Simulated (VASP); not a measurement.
# Be18H2C in VASP: single point with LDA

Aim: the single point of Be18H2C with LDA.

Everything below comes from runs of VASP 6.6.1. Logs are shortened: lines on timing, memory, paths and dates and some standing lists are left out, and cuts for length are marked.

### Step 1. The cell of the first run

The cell holds a slab with vacuum, 21 atoms: a = 4.580 Å, b = 6.870 Å, c = 15.588 Å, α = 90.00°, β = 90.00°, γ = 60.00°.

### Step 2. Single point, LDA

The input, INCAR:

```
SYSTEM = Be18H2C
  ALGO = Normal
  EDIFF = 1E-7
  ENCUT = 520
  ISIF = 2
  ISMEAR = 0
  LASPH = .TRUE.
  LCHARG = .FALSE.
  LREAL = Auto
  LWAVE = .FALSE.
  NBANDS = 37
  NELM = 100
  PREC = Accurate
  SIGMA = 0.1
```

The input, KPOINTS:

```
k-points
0
G
  4 3 1
  0 0 0
```

The input, POSCAR:

```
Be18H2C
1.0
    4.5800000000      0.0000000000      0.0000000000
    3.4350000000      5.9495950000      0.0000000000
    0.0000000000      0.0000000000     15.5884300000
Be C H
18 1 2
Direct
    0.0000000000      0.0000000000      0.0641501000
    0.5000000000      0.0000000000      0.0641501000
    0.0000000000      0.3333333000      0.0641501000
    0.5000000000      0.3333333000      0.0641501000
    0.0000000000      0.6666667000      0.0641501000
    0.5000000000      0.6666667000      0.0641501000
   -0.1586113147      0.2196463512      0.1725182914
    0.3357312772      0.2209480579      0.1818549990
   -0.1729819545      0.5532905701      0.1793576313
    0.3418706714      0.5537402220      0.1798749685
   -0.1682110815      0.8981641920      0.1788016500
    0.3273633626      0.8906378635      0.1778330986
    0.0035253333     -0.0056768783      0.2965104139
    0.5029675656     -0.0126199319      0.2887242091
   -0.0011271937      0.3306759568      0.2939938921
    0.4954259803      0.3357007360      0.2957550146
   -0.0060743719      0.6681281538      0.2893529110
    0.4961814128      0.6697766355      0.2894828297
    0.8311330349      0.2267585496      0.3712320885
    0.9535388135      0.3181440417      0.4001771659
    0.7781133905      0.1584082251      0.4288081374
```

Potentials or basis: VASP PAW LDA potentials, release 64 (Be, C, H).

Started as:

```
$ cat potpaw_LDA.64/Be/POTCAR potpaw_LDA.64/C/POTCAR potpaw_LDA.64/H/POTCAR > POTCAR
$ mpirun -np 1 vasp_std > vasp.out
```

OUTCAR:

```text
SYSTEM = Be18H2C
   EDIFF = 1E-7
   ENCUT = 520
   ISIF = 2
   ISMEAR = 0
   LASPH = .TRUE.
   LREAL = Auto
   NELM = 100
   PREC = Accurate

 ion  position               nearest neighbor table
   1  0.000  0.000  0.064-   7 2.14  11 2.19  12 2.20   5 2.29   3 2.29   2 2.29   2 2.29   6 2.29
                             4 2.29
   2  0.500  0.000  0.064-  12 2.22  11 2.22   8 2.26   6 2.29   4 2.29   1 2.29   1 2.29   5 2.29
                             3 2.29
   3  0.000  0.333  0.064-   7 2.14   9 2.22   8 2.27   1 2.29   4 2.29   4 2.29   2 2.29   6 2.29
                             5 2.29
   4  0.500  0.333  0.064-   7 2.17  10 2.23   8 2.26   2 2.29   3 2.29   3 2.29   1 2.29   5 2.29
                             6 2.29
   5  0.000  0.667  0.064-   9 2.25  11 2.26  10 2.26   1 2.29   6 2.29   6 2.29   2 2.29   4 2.29
                             3 2.29
   6  0.500  0.667  0.064-   9 2.22  12 2.22  10 2.22   2 2.29   5 2.29   5 2.29   1 2.29   3 2.29
                             4 2.29
   7  0.841  0.220  0.173-   3 2.14   1 2.14   4 2.17  11 2.23  12 2.24   9 2.26   8 2.27  15 2.29
                            10 2.29   8 2.32  13 2.35  16 2.36
   8  0.336  0.221  0.182-  14 2.17  15 2.20  16 2.21  11 2.25   2 2.26   4 2.26   3 2.27   7 2.27
                            12 2.29  10 2.30   9 2.31   7 2.32
   9  0.827  0.553  0.179-  18 2.16  17 2.18   6 2.22  10 2.22   3 2.22  15 2.22   5 2.25   7 2.26
[... 4 lines left out ...]
                             5 2.26  12 2.34  10 2.35   9 2.38
  12  0.327  0.891  0.178-  14 2.15  18 2.18   1 2.20   6 2.22   2 2.22  11 2.24   7 2.24  13 2.25
                            10 2.28   8 2.29   9 2.30  11 2.34
  13  0.004  0.994  0.297-  19 1.81  11 2.22  18 2.25  12 2.25  17 2.27  14 2.27  15 2.30  14 2.32
                            16 2.34   7 2.35
  14  0.503  0.987  0.289-  12 2.15  11 2.16   8 2.17  18 2.20  17 2.22  13 2.27  13 2.32  15 2.34
                            16 2.38
  15  0.999  0.331  0.294-  19 1.76   8 2.20   9 2.22   7 2.29  16 2.29  16 2.29  13 2.30  17 2.31
                            18 2.32  14 2.34
  16  0.495  0.336  0.296-  19 1.78   8 2.21  10 2.22  15 2.29  15 2.29  17 2.29  18 2.30  13 2.34
                             7 2.36  14 2.38
  17  0.994  0.668  0.289-   9 2.18  10 2.19  11 2.20  14 2.22  13 2.27  18 2.27  16 2.29  18 2.31
                            15 2.31
  18  0.496  0.670  0.289-  10 2.15   9 2.16  12 2.18  14 2.20  13 2.25  17 2.27  16 2.30  17 2.31
                            15 2.32
  19  0.831  0.227  0.371-  21 1.10  20 1.12  15 1.76  16 1.78  13 1.81
  20  0.954  0.318  0.400-  19 1.12
  21  0.778  0.158  0.429-  19 1.10

  LATTYP: Found a simple monoclinic cell.
 ALAT       =     4.5800000000
 B/A-ratio  =     3.4035873362
 C/A-ratio  =     1.3228757576
 COS(beta)  =    -0.1889822219

  Lattice vectors:

 A1 = (   4.5800000000,   0.0000000000,   0.0000000000)
 A2 = (   0.0000000000,   0.0000000000, -15.5884300000)
 A3 = (  -1.1450000000,   5.9495950000,   0.0000000000)

[... 159 lines left out ...]
   EMIN   =  10.00;   EMAX   =-10.00  energy-range for DOS
   EFERMI =   0.00;   METHOD = LEGACY
   ISMEAR =     0;   SIGMA  =   0.10  broadening in eV -4-tet -1-fermi 0-gaus
   EFERMI_NEDOS =   21; number of points for ismear=-14 and -15
   IALGO  =     38    algorithm
   IMIX   =      4    mixing-type and parameters
     AMIX     =   0.40;   BMIX     =  1.00
     AMIX_MAG =   1.60;   BMIX_MAG =  1.00
  volume/ion in A,a.u.               =      20.23       136.50
  Fermi-wavevector in a.u.,A,eV,Ry     =   0.757018  1.430556  7.797175  0.573076
  Thomas-Fermi vector in A             =   1.855269
   LORBIT       =      0    0 simple, 1 ext, 2 COOP (PROOUT), +10 PAW based schemes
   GGA     = CA    functional components
   LHFCALC =     F    Hartree Fock is set to
   AEXX    =    0.0000 exact exchange contribution
   IVDW    =     0    specifies the selected vdW correction
   LEPSILON=     F    determine dielectric tensor
   LRPA    =     F    only Hartree local field effects (RPA)
 non-spin polarized calculation
 Gauss-broadening in eV      SIGMA  =   0.10
  energy-cutoff  :      520.00
  volume of cell :      424.77
 maximum number of plane-waves:     11487
 NGX is ok and might be reduce to    36
   NGX = 17   NGY = 25   NGZ = 57

 number of electron      42.0000000 magnetization

 Free energy of the ion-electron system (eV)
  ---------------------------------------------------
  ext. energy  EPLUGINS =         0.00000000
  ---------------------------------------------------
  free energy    TOTEN  =       -85.66630066 eV

  energy without entropy =      -85.62441312  energy(sigma->0) =      -85.64535689

 E-fermi :  -0.8320     XC(G=0):  -5.2323

 val. band max:       -0.8448156439   @ k =   0.2500   0.0000   0.0000
 cond. band min:      -0.8195154743   @ k =   0.0000   0.0000   0.0000
 fundamental gap:      0.0253001696
 Fermi energy:        -0.8320073172

 k-point     1 :       0.0000    0.0000    0.0000
  band No.  band energies     occupation
      1     -13.7896      2.00000
      2     -10.3771      2.00000
      3      -8.2023      2.00000
      4      -7.6742      2.00000
      5      -7.5166      2.00000
      6      -7.1800      2.00000
[... 241 lines left out ...]
     32       3.8134      0.00000
     33       3.9512      0.00000
 [bands above 33 left out]

------------------------ aborting loop because EDIFF is reached ----------------------------------------

  FORCE on cell =-STRESS in cart. coord.  units (eV):
  Direction    XX          YY          ZZ          XY          YZ          ZX
  --------------------------------------------------------------------------------------
  -------------------------------------------------------------------------------------
  Total      -13.1330396    -15.1969286      0.2101028      1.9901563      0.0032509      0.0034116
  in kB      -49.5359591    -57.3206553      0.7924778      7.5065867      0.0122621      0.0128682
  external PRESSURE =     -35.3547122 kB  Pullay stress =       0.0000000 kB

 VOLUME and BASIS-vectors are now :
 -----------------------------------------------------------------------------
  energy-cutoff  :      520.00
  volume of cell :      424.77
      direct lattice vectors                 reciprocal lattice vectors
     4.580000000  0.000000000  0.000000000     0.218340611 -0.126059001  0.000000000
     3.435000000  5.949595000  0.000000000     0.000000000  0.168078668  0.000000000
     0.000000000  0.000000000 15.588430000     0.000000000  0.000000000  0.064150142

 POSITION                                       TOTAL-FORCE (eV/Angst)
 -----------------------------------------------------------------------------------
      0.00000      0.00000      1.00000        -0.067288     -0.178412     -0.155123
      2.29000      0.00000      1.00000         0.058447      0.190449      0.112578
      1.14500      1.98320      1.00000         0.271227      0.130508      0.039717
      3.43500      1.98320      1.00000        -0.245593     -0.045087     -0.133655
      2.29000      3.96640      1.00000         0.145575     -0.055812     -0.084893
      4.58000      3.96640      1.00000        -0.162320     -0.040466      0.160287
[... 13 lines left out ...]
      5.46003      1.89283      6.23813         0.036438      0.024154      0.013868
      4.10789      0.94246      6.68445        -0.012406     -0.007201      0.020654
 -----------------------------------------------------------------------------------
    total drift:                               -0.000032      0.002442      0.003284

  FREE ENERGIE OF THE ION-ELECTRON SYSTEM (eV)
  ---------------------------------------------------
  free  energy   TOTEN  =       -85.6663006638 eV

  energy  without entropy=      -85.6244131193  energy(sigma->0) =      -85.64535689
```

stdout:

```text
POSCAR found type information on POSCAR BeC H
 POSCAR found :  3 types and      21 ions
 scaLAPACK will be used
 LDA part: xc-table for (Slater(with rela. corr.)+CA(PZ))
 , standard interpolation
 POSCAR, INCAR and KPOINTS ok, starting setup
 FFT: planning ... GRIDC
 FFT: planning ... GRID_SOFT
 FFT: planning ... GRID
 WAVECAR not read
 entering main loop
```

It took 3.8 min on 1 thread of Intel Xeon Platinum 8259CL at 2.50GHz (Skylake/Cascade Lake), shared host; peak memory 0.43 GiB.

What came out:

```yaml
Free_energy: -85.6663 eV
Largest_force: 0.304 eV/Å
Band_gap_on_the_k_mesh: zero (bands 21 and 22 overlap by 0.58 eV)
```

Forces in eV/Å, atoms in the order of the input:
```
Be  -0.067 -0.178 -0.155
Be   0.058  0.190  0.113
Be   0.271  0.131  0.040
Be  -0.246 -0.045 -0.134
Be   0.146 -0.056 -0.085
Be  -0.162 -0.040  0.160
Be   0.001  0.000  0.000
Be  -0.001  0.001  0.000
Be   0.001  0.000  0.000
Be  -0.001 -0.001 -0.002
Be  -0.001 -0.002 -0.001
Be   0.001  0.000 -0.002
Be   0.001 -0.004  0.004
Be  -0.002 -0.001  0.009
Be   0.001  0.001  0.007
Be   0.002 -0.003  0.008
Be   0.000  0.002  0.009
Be  -0.001  0.001  0.012
C   -0.024 -0.013 -0.018
H    0.036  0.024  0.014
H   -0.012 -0.007  0.021
```

Levels at points of the mesh, in eV from the Fermi level:
```tsv
k point	band 17	band 18	band 19	band 20	band 21	band 22	band 23	band 24	band 25	band 26
(0.00, 0.00, 0.00)	-1.80	-1.64	-1.33	-0.41	-0.26	0.01	1.44	2.51	2.91	3.10
(0.50, 0.00, 0.00)	-0.89	-0.79	-0.42	-0.16	-0.11	0.31	0.96	1.46	1.99	2.07
```

Caveat: the k points lie up to 0.38 Å⁻¹ apart, too coarse for converged energies and pressures of a metal; there is no dipole correction, which matters where the two faces differ.

The gap in the log of VASP goes by the Fermi energy; the results here count the filled bands.